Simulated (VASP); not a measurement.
# A vacancy on the Ba site in Ba2BiSb2, part 2 of 5

How easily does a vacancy on the Ba site form in Ba2BiSb2? The host is relaxed first, then a supercell is run with and without the defect. The start is a cell from a database of measured crystal structures.

VASP 6.6.1, plane waves and PAW; the level of theory is named at each step.

Still holding for the runs below: The k-mesh is coarse for a metal.

So far. Step 2 (Relaxing the host crystal): The run ended after 8 ionic steps, 0.070 eV below its first step, once forces and stress met EDIFFG = -0.02.

## Step 3: The perfect supercell

Level of this step: LDA; plane waves and PAW (Bi, Ba_sv, Sb) (VASP).

System of this step: Ba2BiSb2. Symmetry: Immm, No. 71, orthorhombic system. The conventional cell has a = 4.716 Å, b = 7.455 Å, c = 9.891 Å, α = 90.00°, β = 90.00°, γ = 90.00°. Nearest to Bi lie 4 Sb at 3.24 Å and 4 Ba at 3.64 Å. Nearest to Ba lie 6 Sb at 3.54 to 3.55 Å and 2 Bi at 3.64 Å. Sb has 1 Sb at 3.01 Å and 2 Bi at 3.24 Å and 6 Ba at 3.54 to 3.55 Å nearest. Farther neighbours are not listed.

The same cell, mesh and cutoff without the defect give the energy to subtract and, in a gapped host, the band edges to count from, so that most errors cancel.

INCAR reads:

```
SYSTEM = Ba2BiSb2
PREC = Normal
ENCUT = 300
EDIFF = 1E-05
NELM = 120
ISMEAR = 1
SIGMA = 0.2
LREAL = Auto
ALGO = Fast
GGA = CA
NBANDS = 168
LORBIT = 11
LWAVE = .FALSE.
LCHARG = .FALSE.
KPAR = 4
LASPH = .TRUE.
```

POSCAR reads:

```
Ba2BiSb2
1.0
   -4.7160678660      7.4546261834      9.8907943552
    4.7160678660     -7.4546261834      9.8907943552
    4.7160678660      7.4546261834     -9.8907943552
Bi Ba Sb
8 16 16
Direct
    0.0000000000      0.0000000000      0.0000000000
    0.0000000000      0.0000000000      0.5000000000
    0.0000000000      0.5000000000      0.0000000000
    0.0000000000      0.5000000000      0.5000000000
    0.5000000000      0.0000000000      0.0000000000
    0.5000000000      0.0000000000      0.5000000000
    0.5000000000      0.5000000000      0.0000000000
    0.5000000000      0.5000000000      0.5000000000
    0.1399999889      0.3899999888      0.2500000000
    0.1399999889      0.3899999888      0.7500000000
    0.1399999888      0.8899999888      0.2500000000
    0.1399999888      0.8899999888      0.7500000000
    0.6399999888      0.3899999888      0.2500000000
    0.6399999888      0.3899999888      0.7500000000
    0.6399999888      0.8899999888      0.2500000000
    0.6399999888      0.8899999888      0.7500000000
    0.3600000112      0.1100000111      0.2500000000
    0.3600000112      0.1100000111      0.7500000000
    0.3600000111      0.6100000111      0.2500000000
    0.3600000112      0.6100000111      0.7500000000
    0.8600000112      0.1100000111      0.2500000000
    0.8600000112      0.1100000111      0.7500000000
    0.8600000112      0.6100000111      0.2500000000
    0.8600000112      0.6100000111      0.7500000000
    0.1489961607      0.2500000000      0.3989961607
    0.1489961608      0.2500000000      0.8989961608
    0.1489961607      0.7500000000      0.3989961607
    0.1489961608      0.7500000000      0.8989961608
    0.6489961607      0.2500000000      0.3989961607
    0.6489961608      0.2500000000      0.8989961608
    0.6489961607      0.7500000000      0.3989961607
    0.6489961608      0.7500000000      0.8989961608
    0.3510038392      0.2500000000      0.1010038392
    0.3510038392      0.2500000000      0.6010038392
    0.3510038392      0.7500000000      0.1010038392
    0.3510038393      0.7500000000      0.6010038392
    0.8510038392      0.2500000000      0.1010038392
    0.8510038392      0.2500000000      0.6010038392
    0.8510038392      0.7500000000      0.1010038392
    0.8510038392      0.7500000000      0.6010038392
```

KPOINTS reads:

```
Automatic mesh
0
Gamma
3 3 3
0 0 0
```

PAW data sets: Bi, Ba_sv and Sb (LDA family, release 64).

On the command line:

```sh
mpirun -np 4 vasp_std
```

The log of the run:

```text
[banner, memory and clock lines left out]
running    4 mpi-ranks, on    1 nodes
 distrk:  each k-point on    1 cores,    4 groups
 distr:  one band on    1 cores,    1 groups

 POSCAR found type information on POSCAR BiBaSb
 POSCAR found :  3 types and      40 ions
 LDA part: xc-table for (Slater(with rela. corr.)+CA(PZ))
 , standard interpolation
 POSCAR, INCAR and KPOINTS ok, starting setup
 FFT: planning ... GRIDC
 FFT: planning ... GRID_SOFT
 FFT: planning ... GRID
 WAVECAR not read
 entering main loop
       N       E                     dE             d eps       ncg     rms          rms(c)
DAV:   1     0.165585564567E+04    0.16559E+04   -0.79731E+04  2688   0.900E+02
DAV:   2     0.292719849884E+01   -0.16529E+04   -0.16171E+04  3416   0.228E+02
DAV:   3    -0.178581348349E+03   -0.18151E+03   -0.17884E+03  3376   0.781E+01
DAV:   4    -0.186455033546E+03   -0.78737E+01   -0.78414E+01  3832   0.154E+01
DAV:   5    -0.186731235206E+03   -0.27620E+00   -0.27594E+00  3888   0.292E+00    0.182E+01
RMM:   6    -0.185238184296E+03    0.14931E+01   -0.22841E+00  2854   0.193E+00    0.106E+01
RMM:   7    -0.184983098922E+03    0.25509E+00   -0.28531E+00  3390   0.232E+00    0.124E+00
RMM:   8    -0.184920070585E+03    0.63028E-01   -0.64041E-01  3159   0.120E+00    0.439E-01
RMM:   9    -0.184928747391E+03   -0.86768E-02   -0.15985E-01  4023   0.536E-01    0.453E-01
RMM:  10    -0.184933128595E+03   -0.43812E-02   -0.36078E-02  4744   0.229E-01    0.691E-01
RMM:  11    -0.184929861279E+03    0.32673E-02   -0.10447E-02  3675   0.138E-01    0.287E-01
RMM:  12    -0.184929738365E+03    0.12291E-03   -0.46440E-03  4134   0.825E-02    0.146E-01
RMM:  13    -0.184929862199E+03   -0.12383E-03   -0.10511E-03  4354   0.377E-02    0.150E-01
RMM:  14    -0.184929827536E+03    0.34663E-04   -0.23427E-04  3567   0.196E-02    0.130E-01
WARNING in EDDRMM: call to ZHEGV failed, returncode =   6  3     94
RMM:  15    -0.184929691679E+03    0.13586E-03   -0.20247E-04  4073   0.221E-02    0.639E-02
WARNING in EDDRMM: call to ZHEGV failed, returncode =   6  3    147
RMM:  16    -0.184929636173E+03    0.55506E-04   -0.15323E-04  3996   0.198E-02    0.291E-02
RMM:  17    -0.184929630701E+03    0.54715E-05   -0.45124E-05  2539   0.105E-02
   1 F= -.18492963E+03 E0= -.18492691E+03  d E =-.817612E-02
```

Run time: 2.4 min. Hardware: 4 MPI ranks of Intel Xeon 6975P-C (Granite Rapids), shared host; peak memory 3 GiB; 9.7 min of CPU time.

Parts of OUTCAR (step 3):

```text
  LATTYP: Found a body centered orthorhombic cell.
 ALAT       =     9.4321357320
 B/A-ratio  =     1.5806867915
 C/A-ratio  =     2.0972544578

The static configuration has the point symmetry D_2h.

 Found      8 irreducible k-points:

   k-points           NKPTS =      8   k-points in BZ     NKDIM =      8   number of bands    NBANDS=    168

   dimension x,y,z NGX =    56 NGY =   56 NGZ =   56
   dimension x,y,z NGXF=   112 NGYF=  112 NGZF=  112

   ENCUT  =  300.0 eV  22.05 Ry    4.70 a.u.  18.72 18.72 18.72*2*pi/ulx,y,z

   NELECT =     280.0000    total number of electrons

 E-fermi :   4.8035

 k-point     1 :       0.0000    0.0000    0.0000
  band No.  band energies     occupation
    ...
    136       4.4311      2.02435
    137       4.5841      2.06495
    138       4.5841      2.06495
    139       4.6449      1.97635
    140       4.7396      1.51121
    141       4.8904      0.33602
    142       5.0448     -0.07081
    143       5.0448     -0.07081
    144       5.0817     -0.06419
    145       5.6441     -0.00000
    ...

 k-point     2 :       0.3333   -0.0000    0.0000
  band No.  band energies     occupation
    ...
    135       4.1115      2.00001
    136       4.3216      2.00344
    137       4.3434      2.00539
    138       4.4258      2.02254
    139       4.5047      2.05583
    140       4.9002      0.27775
    141       5.0019     -0.04859
    142       5.0033     -0.05010
    143       5.0485     -0.07092
    144       5.0485     -0.07092
    ...

  Total        0.4837220     -0.5785326      0.0660545     -0.0000000      0.0000000      0.0000000
  in kB        0.5571977     -0.6664097      0.0760880     -0.0000000      0.0000000      0.0000000
  external PRESSURE =      -0.0110413 kB  Pullay stress =       0.0000000 kB

  energy-cutoff  :      300.00
  volume of cell :     1390.90
      direct lattice vectors                 reciprocal lattice vectors
    -4.716067866  7.454626183  9.890794355     0.000000000  0.067072444  0.050552057
     4.716067866 -7.454626183  9.890794355     0.106020527  0.000000000  0.050552057
     4.716067866  7.454626183 -9.890794355     0.106020527  0.067072444  0.000000000

 POSITION                                       TOTAL-FORCE (eV/Angst)
 -----------------------------------------------------------------------------------
      0.00000      0.00000      0.00000        -0.000000     -0.000000     -0.000000
      2.35803      3.72731     -4.94540        -0.000000     -0.000000     -0.000000
      2.35803     -3.72731      4.94540        -0.000000     -0.000000     -0.000000
      4.71607      0.00000      0.00000        -0.000000     -0.000000     -0.000000
     -2.35803      3.72731      4.94540        -0.000000     -0.000000     -0.000000
      0.00000      7.45463      0.00000        -0.000000     -0.000000     -0.000000
      0.00000      0.00000      9.89079        -0.000000     -0.000000     -0.000000
      2.35803      3.72731      4.94540        -0.000000     -0.000000     -0.000000
      2.35803      0.00000      2.76942         0.000000     -0.000000      0.017694
      4.71607      3.72731     -2.17597         0.000000     -0.000000      0.017694
      4.71607     -3.72731      7.71482         0.000000     -0.000000      0.017694
      7.07410      0.00000      2.76942         0.000000     -0.000000      0.017694
      0.00000      3.72731      7.71482         0.000000     -0.000000      0.017694
      2.35803      7.45463      2.76942         0.000000     -0.000000      0.017694
      2.35803      0.00000     12.66022         0.000000     -0.000000      0.017694
      4.71607      3.72731      7.71482         0.000000     -0.000000      0.017694
     -0.00000      3.72731      2.17597        -0.000000     -0.000000     -0.017694
      2.35803      7.45463     -2.76942        -0.000000     -0.000000     -0.017694
      2.35803     -0.00000      7.12137        -0.000000     -0.000000     -0.017694
      4.71607      3.72731      2.17597        -0.000000     -0.000000     -0.017694
     -2.35803      7.45463      7.12137        -0.000000     -0.000000     -0.017694
     -0.00000     11.18194      2.17597        -0.000000     -0.000000     -0.017694
     -0.00000      3.72731     12.06677        -0.000000     -0.000000     -0.017694
      2.35803      7.45463      7.12137        -0.000000     -0.000000     -0.017694
      2.35803      2.22142      0.00000        -0.000000     -0.077169     -0.000000
      4.71607      5.94873     -4.94540        -0.000000     -0.077169     -0.000000
      4.71607     -1.50589      4.94540        -0.000000     -0.077169     -0.000000
      7.07410      2.22142      0.00000        -0.000000     -0.077169     -0.000000
      0.00000      5.94873      4.94540        -0.000000     -0.077169     -0.000000
      2.35803      9.67605      0.00000        -0.000000     -0.077169     -0.000000
      2.35803      2.22142      9.89079        -0.000000     -0.077169     -0.000000
      4.71607      5.94873      4.94540        -0.000000     -0.077169     -0.000000
      0.00000      1.50589      4.94540         0.000000      0.077169     -0.000000
      2.35803      5.23320      0.00000         0.000000      0.077169     -0.000000
      2.35803     -2.22142      9.89079         0.000000      0.077169     -0.000000
      4.71607      1.50589      4.94540         0.000000      0.077169     -0.000000
     -2.35803      5.23320      9.89079         0.000000      0.077169     -0.000000
      0.00000      8.96052      4.94540         0.000000      0.077169     -0.000000
      0.00000      1.50589     14.83619         0.000000      0.077169     -0.000000
      2.35803      5.23320      9.89079         0.000000      0.077169     -0.000000
 -----------------------------------------------------------------------------------
    total drift:                                0.000002     -0.000003      0.000004

  FREE ENERGIE OF THE ION-ELECTRON SYSTEM (eV)
  ---------------------------------------------------
  free  energy   TOTEN  =      -184.9296307012 eV

  energy  without entropy=     -184.9214545773  energy(sigma->0) =     -184.92690533

 total charge
# of ion       s       p       d       tot
------------------------------------------
    1        1.743   1.970   0.070   3.783
    2        1.743   1.970   0.070   3.783
    3        1.743   1.970   0.070   3.783
    4        1.743   1.970   0.070   3.783
    5        1.743   1.970   0.070   3.783
    6        1.743   1.970   0.070   3.783
    7        1.743   1.970   0.070   3.783
    8        1.743   1.970   0.070   3.783
    9        2.011   5.578   0.368   7.957
   10        2.011   5.578   0.368   7.957
   11        2.011   5.578   0.368   7.957
   12        2.011   5.578   0.368   7.957
   13        2.011   5.578   0.368   7.957
   14        2.011   5.578   0.368   7.957
   15        2.011   5.578   0.368   7.957
   16        2.011   5.578   0.368   7.957
   17        2.011   5.578   0.368   7.957
   18        2.011   5.578   0.368   7.957
   19        2.011   5.578   0.368   7.957
   20        2.011   5.578   0.368   7.957
   21        2.011   5.578   0.368   7.957
   22        2.011   5.578   0.368   7.957
   23        2.011   5.578   0.368   7.957
   24        2.011   5.578   0.368   7.957
   25        1.175   1.297   0.020   2.493
   26        1.175   1.297   0.020   2.493
   27        1.175   1.297   0.020   2.493
   28        1.175   1.297   0.020   2.493
   29        1.175   1.297   0.020   2.493
   30        1.175   1.297   0.020   2.493
   31        1.175   1.297   0.020   2.493
   32        1.175   1.297   0.020   2.493
   33        1.175   1.297   0.020   2.493
   34        1.175   1.297   0.020   2.493
   35        1.175   1.297   0.020   2.493
   36        1.175   1.297   0.020   2.493
   37        1.175   1.297   0.020   2.493
[...]
--------------------------------------------------
tot         64.933 125.761   6.773 197.467

[... 1 part as in an earlier step ...]

[... 7 further parts left out ...]
```

This step gave:

| Property | Result |
| --- | --- |
| electronic cycles | 17 |
| electrons | 280 |
| free energy (TOTEN) | -184.9296 eV |
| energy at zero smearing | -184.9269 eV |
| Fermi energy | 4.803 eV |

Force (size) by element, in eV/Å:

```csv
element,atoms,mean,spread (r.m.s.),least,largest
Bi,8,0.0000,0.0000,0.0000,0.0000
Ba,16,0.0177,0.0000,0.0177,0.0177
Sb,16,0.0772,0.0000,0.0772,0.0772
```

The atoms with the largest values:

```csv
atom,"x, y, z (Å)",force (eV/Å)
Sb25,"2.36, 2.22, 0.00","0.0000, -0.0772, 0.0000"
Sb26,"4.72, 5.95, -4.95","0.0000, -0.0772, 0.0000"
Sb27,"4.72, -1.51, 4.95","0.0000, -0.0772, 0.0000"
Sb28,"7.07, 2.22, 0.00","0.0000, -0.0772, 0.0000"
Sb29,"0.00, 5.95, 4.95","0.0000, -0.0772, 0.0000"
Sb30,"2.36, 9.68, 0.00","0.0000, -0.0772, 0.0000"
Sb31,"2.36, 2.22, 9.89","0.0000, -0.0772, 0.0000"
Sb32,"4.72, 5.95, 4.95","0.0000, -0.0772, 0.0000"
```

The host is treated as a metal, as its relaxation found a gap under 0.3 eV or none, and only the neutral defect is run.

(Part 2 of 5 ends here.)

[Lines on the potential files, build, host, timing and source positions are cut from VASP's logs without a mark.]

[Logs are printed without paths, hosts, clocks, repeated set-up lines and the standing remarks that a program may print on its own settings, such as how far it seeks lower states.]

[Hosts, paths, dates, database ids (printed as entryN), source tags and the programs' standing remarks are cut or masked in the printed files.]

[In band tables of VASP the shares of atoms and orbitals are scaled to a sum of 1 inside the atoms' spheres.]

[Runs that stopped without an error message from VASP are left out.]
